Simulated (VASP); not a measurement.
A convergence study with VASP on GaN (wurtzite): one setting is varied, all else stays as given below, so the limit is that of these other settings.

```
CELL_PARAMETERS angstrom
      1.59500    -2.76262     0.00000
      1.59500     2.76262     0.00000
      0.00000     0.00000     5.19000
ATOMIC_POSITIONS crystal
  Ga 0.66667 0.33333 0.50000
  Ga 0.33333 0.66667 0.00000
  N  0.66667 0.33333 0.87700
  N  0.33333 0.66667 0.37700
```

Computed with PBEsol GGA, VASP's PBE PAW potentials (set 64) (plane waves; VASP). The tightest run used: 700 eV cut-off, 17×17×9 Γ-centred mesh, tetrahedra with Blöchl corrections, potentials Ga_d N.

| setting | E (eV/atom) | pressure (GPa) | irreducible k-points |
|---|---|---|---|
| 3×3×2 mesh | -6.4922 | -1.26 | 6 |
| 4×4×2 mesh | -6.5525 | -1.48 | 8 |
| 5×5×3 mesh | -6.5647 | -1.44 | 10 |

### Question
These are the cheaper rows. Estimate the results at 17×17×9 mesh, and how far the last row shown lies from them.

### Answer

```json
[
 {"quantity": "E (eV/atom)", "tightest run": "-6.5697", "last row shown is off by": "0.0050"},
 {"quantity": "pressure (GPa)", "tightest run": "-1.38", "last row shown is off by": "-0.06"}
]
```

The compound is GaN in the wurtzite structure. The cell was not relaxed at this level.
